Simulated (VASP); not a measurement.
Given:

```
CELL_PARAMETERS angstrom
      4.58388     0.00000     0.00000
     -2.29194     3.96975     0.00000
      0.00000     0.00000     6.57811
ATOMIC_POSITIONS crystal
  Si 0.16392 0.83608 0.83333
  Si 0.32784 0.16392 0.16667
  Si 0.16392 0.32784 0.50000
  Si 0.83608 0.16392 0.83333
  Si 0.67216 0.83608 0.16667
  Si 0.83608 0.67216 0.50000
  Mo 0.50000 0.00000 0.50000
  Mo 0.50000 0.50000 0.83333
  Mo 0.00000 0.50000 0.16667
```

The numbers are results of r2SCAN meta-GGA, VASP's PBE PAW potentials (set 64) (plane waves; VASP), not measurements. Numerical set-up: 400 eV cut-off, 6×6×4 Γ-centred mesh, tetrahedra with Blöchl corrections, potentials Si Mo_sv. Only 39 bands were computed for 66 electrons, so higher conduction states are missing and the density of states becomes incomplete well above the gap.

### Question
Tabulate the total density of states (states/eV per cell) against energy (eV; zero at the valence-band maximum or, without a gap, the Fermi level), leaving out the upper conduction bands.

### Answer

```tsv
E (eV)	DOS (states/eV)
-9.99	2.63
-9.79	1.55
-9.49	0.93
-9.28	1.52
-9.08	2.59
-8.88	3.00
-8.57	1.25
-8.37	2.06
-8.17	3.52
-7.96	2.45
-7.66	1.31
-7.46	1.32
-7.25	1.70
-6.95	2.20
-6.75	5.65
-6.54	3.01
-6.34	3.96
-6.04	2.22
-5.84	3.64
-5.63	3.92
-5.43	2.19
-5.13	2.90
-4.92	4.18
-4.72	2.68
-4.42	5.04
-4.21	5.87
-4.01	7.16
-3.81	6.47
-3.50	9.78
-3.30	11.7
-3.10	9.86
-2.89	5.59
-2.59	6.56
-2.39	5.94
-2.18	2.41
-1.98	1.97
-1.68	2.51
-1.48	2.35
-1.27	5.47
-0.97	2.46
-0.77	3.09
-0.56	2.32
-0.36	0.80
-0.06	0.03
0.15	0.01
0.35	0.24
0.55	2.10
0.86	5.69
1.06	5.25
1.26	7.45
```
Within 2 eV below the valence-band maximum the largest weight inside VASP's projection spheres is Mo d.

The structure comes from a computed database's Si2Mo entry (P6_222); how it stands against other phases isn't given here. It was relaxed first.
